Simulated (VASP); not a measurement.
Calculation: PBEsol GGA, VASP's PBE PAW potentials (set 64) (plane waves; VASP).

The input files of a VASP run:

### INCAR
```
ALGO=Normal
DIPOL=0.123 0.137 0.151
EDIFF=1E-7
ENCUT=400
GGA=PS
ISIF=2
ISMEAR=0
LASPH=.True.
LCALCPOL=.True.
LCHARG=.False.
LMAXMIX=4
LREAL=.False.
LWAVE=.False.
NELM=100
PREC=Accurate
SIGMA=0.01
SYSTEM=CdS
```

**KPOINTS**
```
Automatic
0
Gamma
  7 7 4
```

POSCAR:
```
CdS
1
    4.1244758389    -0.0000000000     0.0000000000
   -2.0622379194     3.5719005204     0.0000000000
    0.0000000000     0.0000000000     6.7092152378
Cd S
2 2
Direct
  0.6666670000   0.3333330000   0.4816710295
  0.3333330000   0.6666670000  -0.0183289705
  0.6666670000   0.3333330000   0.8953289705
  0.3333330000   0.6666670000   0.3953289705
```

POTCAR, in this order: Cd S (PBE.64 set). Program: vasp_std.

The resulting files:

OSZICAR:
```
       N       E                     dE             d eps       ncg     rms          rms(c)
DAV:   1     0.215750734802E+03    0.21575E+03   -0.15605E+04  1056   0.123E+03
DAV:   2    -0.266406990512E+01   -0.21841E+03   -0.21403E+03  1200   0.330E+02
DAV:   3    -0.143379041492E+02   -0.11674E+02   -0.11638E+02  1248   0.775E+01
DAV:   4    -0.144592306080E+02   -0.12133E+00   -0.12129E+00  1244   0.787E+00
DAV:   5    -0.144613572749E+02   -0.21267E-02   -0.21266E-02  1266   0.994E-01    0.121E+01
DAV:   6    -0.134520237779E+02    0.10093E+01   -0.25262E+00  1402   0.184E+01    0.930E+00
DAV:   7    -0.134332959434E+02    0.18728E-01   -0.89387E-01  1218   0.569E+00    0.383E+00
DAV:   8    -0.134235221040E+02    0.97738E-02   -0.15479E-01  1284   0.436E+00    0.601E-01
DAV:   9    -0.134214755576E+02    0.20465E-02   -0.26245E-02  1302   0.221E+00    0.176E-01
DAV:  10    -0.134213747592E+02    0.10080E-03   -0.15752E-03  1252   0.459E-01    0.858E-02
DAV:  11    -0.134213993981E+02   -0.24639E-04   -0.11108E-04  1254   0.751E-02    0.734E-02
DAV:  12    -0.134214725382E+02   -0.73140E-04   -0.96324E-05  1170   0.739E-02    0.637E-02
DAV:  13    -0.134214732666E+02   -0.72845E-06   -0.86164E-05  1186   0.487E-02    0.205E-02
DAV:  14    -0.134214737711E+02   -0.50443E-06   -0.44298E-06  1254   0.154E-02    0.116E-02
DAV:  15    -0.134214737714E+02   -0.33560E-09   -0.24779E-07  1014   0.378E-03
   1 F= -.13421474E+02 E0= -.13421474E+02  d E =-.103366E-30
```

### OUTCAR
```
------------------------ aborting loop because EDIFF is reached ----------------------------------------
  FORCE on cell =-STRESS in cart. coord.  units (eV):
  Direction    XX          YY          ZZ          XY          YZ          ZX
  --------------------------------------------------------------------------------------
  Total        2.0139082      2.0139078     -1.9582383      0.0000000     -0.0000000      0.0000000
  in kB       32.6445290     32.6445230    -31.7421463      0.0000000     -0.0000000      0.0000000
  external PRESSURE =      11.1823019 kB  Pullay stress =       0.0000000 kB
  volume of cell :       98.84
      direct lattice vectors                 reciprocal lattice vectors
     4.124475839  0.000000000  0.000000000     0.242455051  0.139981502  0.000000000
    -2.062237919  3.571900520  0.000000000     0.000000000  0.279963004  0.000000000
     0.000000000  0.000000000  6.709215238     0.000000000  0.000000000  0.149048728
 POSITION                                       TOTAL-FORCE (eV/Angst)
 -----------------------------------------------------------------------------------
      2.06224      1.19063      3.23163        -0.000000      0.000000      0.669860
     -0.00000      2.38127      6.58624         0.000000     -0.000000      0.669860
      2.06224      1.19063      6.00695        -0.000000      0.000000     -0.669860
     -0.00000      2.38127      2.65235        -0.000000     -0.000000     -0.669860
 -----------------------------------------------------------------------------------
    total drift:                               -0.001329      0.000767     -0.001791
  FREE ENERGIE OF THE ION-ELECTRON SYSTEM (eV)
  ---------------------------------------------------
  free  energy   TOTEN  =       -13.4214737714 eV

  energy  without entropy=      -13.4214737714  energy(sigma->0) =      -13.42147377

            Ionic dipole moment: p[ion]=(    -8.09222   -17.61661    12.53317 ) |e| Angst

 Total electronic dipole moment: p[elc]=(    -0.00001    -0.00000    -6.53829 ) |e| Angst
```
(Selected blocks of OUTCAR.)

The structure comes from a computed database's CdS entry (P6_3mc); how it stands against other phases isn't given here. It was relaxed first.
